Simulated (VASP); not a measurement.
A convergence study with VASP on PbO (litharge): one setting is varied, all else stays as given below, so the limit is that of these other settings.

```
PbO
1.0
    3.98000     0.00000     0.00000
    0.00000     3.98000     0.00000
    0.00000     0.00000     5.02000
Pb O
2 2
Direct
  0.50000   0.00000   0.76500
  0.00000   0.50000   0.23500
  0.50000   0.50000   0.00000
  0.00000   0.00000   0.00000
```

Level of theory: PBE GGA, VASP's PBE PAW potentials (set 64) (plane waves; VASP). The tightest run used: 700 eV cut-off, 4×4×3 Γ-centred mesh, Gaussian smearing of 0.010 eV, potentials Pb_d O.

Task: The settings run are ENCUT = 300; ENCUT = 400; ENCUT = 500; ENCUT = 600; ENCUT = 700. From which on does the highest Γ mode stay within 5 cm⁻¹ of the tightest run?

Result: From ENCUT = 400 on: it is off by 5.0 there and by no more than 5 in any finer run, while ENCUT = 300 is off by 27.5.
```tsv
setting	mean ε∞	highest Γ mode (cm⁻¹)	plane waves	difference judged (cm⁻¹)
ENCUT = 300	6.62	398.1	950	27.5
ENCUT = 400	6.65	430.6	1465	5.0
ENCUT = 500	6.67	424.9	2035	0.8
ENCUT = 600	6.67	424.6	2676	1.0
ENCUT = 700	6.67	425.6	3368	0.0
```

The compound is PbO in the litharge structure. Neither the cell nor the atoms were relaxed at this level: forces of about 0.47 eV/Å remain on the Pb atoms, so the frequencies show convergence with cut-off and aren't those of the PBE equilibrium structure.
